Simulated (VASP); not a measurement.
Method: RPBE GGA, VASP's PBE PAW potentials (set 64) (plane waves; VASP).

A VASP calculation is set up with these files.

### KPOINTS
```
k-points along high-symmetry lines
10
Line-mode
Reciprocal
  0.000000   0.000000   0.000000 ! GAMMA
  0.000000   0.500000   0.000000 ! M

  0.000000   0.500000   0.000000 ! M
 -0.333333   0.666667   0.000000 ! K

 -0.333333   0.666667   0.000000 ! K
  0.000000   0.000000   0.000000 ! GAMMA

  0.000000   0.000000   0.000000 ! GAMMA
  0.000000   0.000000   0.500000 ! A

  0.000000   0.000000   0.500000 ! A
  0.000000   0.500000   0.500000 ! L

  0.000000   0.500000   0.500000 ! L
 -0.333333   0.666667   0.500000 ! H

 -0.333333   0.666667   0.500000 ! H
  0.000000   0.000000   0.500000 ! A

  0.000000   0.500000   0.500000 ! L
  0.000000   0.500000   0.000000 ! M

 -0.333333   0.666667   0.500000 ! H
 -0.333333   0.666667   0.000000 ! K
```

### POSCAR
```
Os
4.3545880
  0.3173826175  -0.5497227350   0.0000000000
  0.3173826175   0.5497227350   0.0000000000
  0.0000000000   0.0000000000   0.9999999942
Os
2
direct
  0.3333330000   0.6666670000   0.2500000000
  0.6666670000   0.3333330000   0.7500000000
```

### INCAR
```
LREAL = .FALSE.
NELM = 100
SIGMA = 0.05   # width (eV)
SYSTEM = Os
EDIFF = 1E-7   # SCF stop (eV)
LORBIT = 11   # lm-projected
ISMEAR = 0
ICHARG = 11   # fixed density
GGA = RP   # RPBE
ENCUT = 520   # plane-wave cut-off (eV)
LCHARG = .FALSE.
LWAVE = .FALSE.
PREC = Accurate
LASPH = .TRUE.
ALGO = Normal   # blocked Davidson
LMAXMIX = 6
```

POTCAR, in this order: Os (PBE.64 set). Program: vasp_std. Read from the step before: CHGCAR.

Output of the run:

File OSZICAR:
```
       N       E                     dE             d eps       ncg     rms          rms(c)
DAV:   1     0.108047483416E+03    0.10805E+03   -0.76752E+03  2160   0.127E+03
DAV:   2    -0.132933574862E+02   -0.12134E+03   -0.11004E+03  2256   0.398E+02
DAV:   3    -0.211503091629E+02   -0.78570E+01   -0.71058E+01  2724   0.794E+01
DAV:   4    -0.213534422645E+02   -0.20313E+00   -0.20234E+00  2260   0.137E+01
DAV:   5    -0.213558061844E+02   -0.23639E-02   -0.23632E-02  2480   0.122E+00
DAV:   6    -0.213558699032E+02   -0.63719E-04   -0.63719E-04  2572   0.168E-01
DAV:   7    -0.213558714268E+02   -0.15236E-05   -0.15232E-05  2568   0.200E-02
DAV:   8    -0.213558714893E+02   -0.62468E-07   -0.63087E-07  2076   0.329E-03
   1 F= -.21355871E+02 E0= -.21355278E+02  d E =-.118620E-02
```

**OUTCAR**
```
 val. band max:        9.1744513405   @ k =   0.0000   0.2778   0.0000

 cond. band min:       9.2203402117   @ k =  -0.3333   0.6667   0.2778



 k-point     1 :       0.0000    0.0000    0.0000
  band No.  band energies     occupation
      1      -1.5629      2.00000
      2       1.5941      2.00000
      3       6.1702      2.00000
      4       6.1702      2.00000
      5       6.4482      2.00000
      6       6.9775      2.00000
      7       6.9775      2.00000
      8       7.5710      2.00000
      9       7.5710      2.00000
     10       9.1534      1.54323
     11      10.7013      0.00000
     12      10.7013      0.00000

 k-point     2 :       0.0000    0.0556    0.0000
  band No.  band energies     occupation
      1      -1.4419      2.00000
      2       1.7014      2.00000
      3       5.9016      2.00000
      4       6.2756      2.00000
      5       6.6839      2.00000
      6       6.9059      2.00000
      7       7.0755      2.00000
      8       7.4302      2.00000
      9       7.4853      2.00000
     10       8.5562      2.00000
     11      10.7608      0.00000
     12      11.4752      0.00000

 k-point     3 :       0.0000    0.1111    0.0000
  band No.  band energies     occupation
      1      -1.0884      2.00000
      2       2.0022      2.00000
      3       5.4963      2.00000
      4       6.5877      2.00000
      5       6.6864      2.00000
      6       6.8616      2.00000
      7       7.0615      2.00000
      8       7.2580      2.00000
      9       7.3652      2.00000
     10       7.9247      2.00000
     11      10.9122      0.00000
     12      12.7896      0.00000

 k-point     4 :       0.0000    0.1667    0.0000
  band No.  band energies     occupation
      1      -0.5332      2.00000
      2       2.4186      2.00000
      3       5.1080      2.00000
      4       5.9762      2.00000
      5       6.4318      2.00000
      6       6.9507      2.00000
      7       7.0936      2.00000
...
```

The density is held fixed in this step, so its total energy and stress have no physical meaning. Unless said otherwise, spin-orbit coupling is left out, though it shifts the bands of the heavy elements here.

Os is a metal: the "val. band max" and "cond. band min" above are only levels on either side of a Fermi level filled from the k-points of the path, and don't mark a gap. The crystal is Os in the hcp structure. It was relaxed first.
